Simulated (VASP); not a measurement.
# Molecules on rock-salt CaO(001), part 3 of 3

Do small molecules bind whole or split on this face, and how strongly? Model: rock-salt CaO(001), 2 x 2, four layers.

VASP 6.6.1, plane waves and PAW; the level of theory is named at each step.

So far: Starting point; Relax the state, PBE; Potential of the state, PBE; Free molecule: NH3, PBE.

## (7) Other level, r2SCAN+rVV10

The geometry is held, and the energy is taken at another level.

Level: r2SCAN with rVV10; plane waves and PAW (Ca_sv, O, N, H).

System, named by how it was started: NH3 on rock-salt CaO(001), 2 x 2, four layers. The cell holds 36 atoms: 16 Ca, 16 O, 1 N and 3 H. Cell: a = 6.817 Å, b = 6.817 Å, c = 24.504 Å, α = 90.0°, β = 90.0°, γ = 90.0°. It derives from CaO. Vacuum lies along c.

The input, INCAR:

```
SYSTEM = Ca16H3NO16
PREC = Normal
ENCUT = 400
EDIFF = 1E-05
NELM = 120
ISMEAR = 0
SIGMA = 0.05
LREAL = Auto
ALGO = Normal
METAGGA = R2SCAN
LUSE_VDW = .TRUE.
IVDW_NL = 2
BPARAM = 11.95
CPARAM = 0.0093
LASPH = .TRUE.
NBANDS = 160
LORBIT = 11
LWAVE = .FALSE.
LCHARG = .FALSE.
NCORE = 4
IDIPOL = 3
LDIPOL = .TRUE.
DIPOL = 0.5 0.5 0.462
ISYM = 0
```

The input, POSCAR:

```
Ca16H3NO16
1.0
    6.8165093700      0.0000000000      0.0000000000
    0.0000000000      6.8165093700      0.0000000000
    0.0000000000      0.0000000000     24.5040247410
Ca O N H
16 16 1 3
Selective dynamics
Direct
    0.0000000000      0.0000000000      0.2856673580  F F F
    0.0022975291      0.0014825965      0.4821154500  T T T
    0.0000000000      0.5000000000      0.2856673580  F F F
    0.0022636198      0.5000225586      0.4820392697  T T T
    0.5000000000      0.0000000000      0.2856673580  F F F
    0.5008438155      0.0014400086      0.4819805042  T T T
    0.5000000000      0.5000000000      0.2856673580  F F F
    0.5008652540      0.5000577370      0.4819371575  T T T
    0.2500000000      0.2500000000      0.3840185480  F F F
    0.2533874186      0.2516763478      0.5812316730  T T T
    0.2500000000      0.7500000000      0.3840185480  F F F
    0.2528333605      0.7508842623      0.5781759807  T T T
    0.7500000000      0.2500000000      0.3840185480  F F F
    0.7516588725      0.2513875942      0.5781841773  T T T
    0.7500000000      0.7500000000      0.3840185480  F F F
    0.7521053259      0.7509615451      0.5780518637  T T T
    0.2500000000      0.2500000000      0.2856673580  F F F
    0.2514932372      0.2507077657      0.4820932454  T T T
    0.2500000000      0.7500000000      0.2856673580  F F F
    0.2515458022      0.7508668206      0.4824347992  T T T
    0.7500000000      0.2500000000      0.2856673580  F F F
    0.7516126883      0.2507350256      0.4824473224  T T T
    0.7500000000      0.7500000000      0.2856673580  F F F
    0.7518675691      0.7509176232      0.4822272830  T T T
    0.0000000000      0.0000000000      0.3840185480  F F F
    0.0005599025      0.9995795746      0.5791595150  T T T
    0.0000000000      0.5000000000      0.3840185480  F F F
    0.0006835055      0.5026173955      0.5787192223  T T T
    0.5000000000      0.0000000000      0.3840185480  F F F
    0.5036826357      0.9995456319      0.5784701106  T T T
    0.5000000000      0.5000000000      0.3840185480  F F F
    0.5037224747      0.5026863349      0.5782867660  T T T
    0.2303168615      0.2443277150      0.6863511727  T T T
    0.1280879286      0.1370766746      0.6930652577  T T T
    0.3544269665      0.2097197888      0.7076118229  T T T
    0.1760320917      0.3737531914      0.7010957840  T T T
```

The input, KPOINTS:

```
Automatic mesh
0
Monkhorst-Pack
2 2 1
0 0 0
```

Potentials, in the order of the species: Ca_sv, O, N and H (PBE family, release 64).

Started as:

```sh
$ mpirun -np 4 vasp_std
```

The program printed:

```text
[banner, memory and clock lines left out]
running    4 mpi-ranks, on    1 nodes
[...]
|                                                                             |
|               ----> ADVICE to this user running VASP <----                  |
|                                                                             |
|     You have switched on vdW-DFT.                                           |
|     This routine was written and supplied by Jiri Klimes. We recommend      |
|     that you carefully read and cite the following publications:            |
|       J. Klimes, D.R. Bowler, A. Michelides                                 |
|          J. Phys.: Cond Matt. 22 022201 (2010)                              |
|       J. Klimes, D.R. Bowler, A. Michelides                                 |
|          Phys. Rev. B. 83, 195131 (2011)                                    |
|     and references therein.                                                 |
|                                                                             |

[...]
DAV:  22    -0.320111157409E+03   -0.18341E-03   -0.46291E-05   592   0.198E-02    0.745E-03
Total rVV10 correction in eV:      7.8491479   264.0700139
DAV:  23    -0.320111603389E+03   -0.44598E-03   -0.52815E-05   552   0.160E-02    0.528E-03
Total rVV10 correction in eV:      7.8491139   264.0699204
DAV:  24    -0.320111777231E+03   -0.17384E-03   -0.13709E-05   512   0.104E-02    0.261E-03
Total rVV10 correction in eV:      7.8490889   264.0698457
DAV:  25    -0.320111755677E+03    0.21554E-04   -0.97750E-06   456   0.103E-02    0.222E-03
Total rVV10 correction in eV:      7.8490858   264.0698334
DAV:  26    -0.320111742167E+03    0.13510E-04   -0.34895E-06   448   0.645E-03    0.210E-03
Total rVV10 correction in eV:      7.8490955   264.0698306
DAV:  27    -0.320111760425E+03   -0.18259E-04   -0.17988E-06   496   0.456E-03    0.906E-04
Total rVV10 correction in eV:      7.8491023   264.0698312
DAV:  28    -0.320111790410E+03   -0.29985E-04   -0.15601E-06   416   0.437E-03    0.716E-04
Total rVV10 correction in eV:      7.8491013   264.0698325
DAV:  29    -0.320111787007E+03    0.34032E-05   -0.49530E-07   488   0.243E-03
Total rVV10 correction in eV:      7.8491044   264.0698342
Total rVV10 correction in eV:      7.8491020   264.0698327
   1 F= -.32011179E+03 E0= -.32011179E+03  d E =-.546168E-21
```

The job ended after 3.5 min (4 MPI ranks of Intel Xeon 6975P-C (Granite Rapids), shared host; peak memory 1.6 GiB; 14 min of CPU time).

Parts of OUTCAR (step 7):

```text
  Total      -26.0562133    -26.0689405    -14.4420349      0.0093843     -0.2873026     -0.4849522
  in kB      -36.6657345    -36.6836439    -20.3225162      0.0132053     -0.4042859     -0.6824141
  external PRESSURE =     -31.2239649 kB  Pullay stress =       0.0000000 kB

 POSITION                                       TOTAL-FORCE (eV/Angst)
 -----------------------------------------------------------------------------------
      0.00000      0.00000      7.00000         0.004725      0.002525      0.056006
      0.01566      0.01011     11.81377        -0.020792     -0.012211      0.042516
      0.00000      3.40825      7.00000         0.004721      0.001703      0.055736
      0.01543      3.40841     11.81190        -0.020840      0.004603      0.035166
      3.40825      0.00000      7.00000         0.003826      0.002531      0.055467
      3.41401      0.00982     11.81046         0.000091     -0.015765      0.028513
      3.40825      3.40825      7.00000         0.003821      0.001718      0.054716
      3.41415      3.40865     11.80940        -0.001407      0.006409      0.021497
      1.70413      1.70413      9.41000         0.012723      0.005452     -0.145713
      1.72722      1.71555     14.24252        -0.021885     -0.008525      0.039383
      1.70413      5.11238      9.41000         0.012332      0.010407     -0.149892
      1.72344      5.11841     14.16764        -0.031838      0.004634      0.029126
      5.11238      1.70413      9.41000         0.021509      0.005035     -0.149512
      5.12369      1.71359     14.16784         0.008054     -0.015626      0.028783
[...]
-----------------------------------------------------------------------------------
    total drift:                               -0.111644     -0.033389      0.046902

  FREE ENERGIE OF THE ION-ELECTRON SYSTEM (eV)
  ---------------------------------------------------
  free  energy   TOTEN  =      -320.1117870071 eV

  energy  without entropy=     -320.1117870071  energy(sigma->0) =     -320.11178701

[... 2 parts as in an earlier step ...]

[... 1 further part left out ...]
[key lines of the parts left out:]
E-fermi :  -1.2207
```

Numbers from this step:

| Item | Value |
| --- | --- |
| energy(sigma→0) of the program | -320.1118 eV |

## (8) The energy by hand

For “NH3, whole”, from the relaxed energies at PBE+D3(BJ): [-228.186 − (-208.149) − (1) × (-19.550)] = -0.49 eV.

## (9) All members

The other members went through these steps as far as the tables show, with one cutoff; 44 runs are not shown, of which 9 ended short or failed. The session took 26 core hours (wall time by ranks) on a shared machine.

Adsorption energy against the free molecule; static energies, no zero-point or thermal terms; gaps and levels are left out, since the shifted mesh misses the zone centre.

| state | from state | gas taken up (+) or given off (-) | energy, PBE+D3(BJ) (eV) | energy, r2SCAN+rVV10 (eV) |
| --- | --- | --- | --- | --- |
| clean |  |  |  |  |
| H2O, whole | clean | +1 H2O | -0.85 | -0.89 |
| H2O, split | clean | +1 H2O | -1.01 | -1.10 |
| HF, whole | clean | +1 HF | -1.66 | -1.77 |
| HF, split | clean | +1 HF | -1.67 | -1.78 |
| HCl, whole | clean | +1 HCl | -1.94 | -2.04 |
| HCl, split | clean | +1 HCl | -1.93 | -2.05 |
| NH3, whole | clean | +1 NH3 | -0.49 | -0.49 |
| NH3, split | clean | +1 NH3 | -0.59 | -0.58 |
| H2S, whole | clean | +1 H2S | -1.17 | -1.19 |
| H2S, split | clean | +1 H2S | -1.35 | -1.39 |

A blank entry does not apply, was not run or did not finish.

| state | nearest pair between the added atoms and the rest | its distance (Å) | residual force where the relaxation ended short (eV/Å) |
| --- | --- | --- | --- |
| clean |  |  |  |
| H2O, whole | H-O | 1.29 | 0.10 |
| H2O, split | H-O | 1.05 |  |
| HF, whole | H-O | 1.04 |  |
| HF, split | H-O | 1.04 |  |
| HCl, whole | H-O | 1.02 |  |
| HCl, split | H-O | 1.02 |  |
| NH3, whole | N-Ca | 2.58 |  |
| NH3, split | H-O | 1.88 |  |
| H2S, whole | H-O | 1.03 | 0.07 |
| H2S, split | H-O | 1.02 |  |

## (10) Results

```
H2O, whole : binding -0.85 eV
H2O, split : binding -1.01 eV
HF, whole  : binding -1.66 eV
HF, split  : binding -1.67 eV
HCl, whole : binding -1.94 eV
HCl, split : binding -1.93 eV
NH3, whole : binding -0.49 eV
NH3, split : binding -0.59 eV
H2S, whole : binding -1.17 eV
H2S, split : binding -1.35 eV
```

At PBE+D3(BJ), taking the lower tabled end of each molecule, HCl binds most strongly (-1.94 eV) and, of those with both ends, NH3 least (-0.59 eV). The split start ends lower for H2O, NH3 and H2S. For HF and HCl both starts end within 0.05 eV of each other. The names give the start; a molecule may split or join in the relaxation. HF, HCl and H2S started whole and ended with a hydrogen bound to the surface. NH3 started split and ended with no hydrogen bound to the surface. r2SCAN+rVV10 on the same geometries moves the energies by -0.11 to 0.01 eV. Relaxations that ended short were kept, and marked by their residual force, under a picked 0.12 eV/Å. Energies that differ by a few hundredths of an eV are ties at this force threshold. One start was relaxed for each state, in a small cell at high coverage; entropy of the gases, which favours steps that give off gas, is left out.

[Lines on the potential files, build, host, timing and source positions are cut from VASP's logs without a mark.]

[Logs are printed without paths, hosts, clocks, repeated set-up lines and the standing remarks that a program may print on its own settings, such as how far it seeks lower states.]

[Hosts, paths, dates, database ids (printed as entryN), source tags and the programs' standing remarks are cut or masked in the printed files.]

[In band tables of VASP the shares of atoms and orbitals are scaled to a sum of 1 inside the atoms' spheres.]
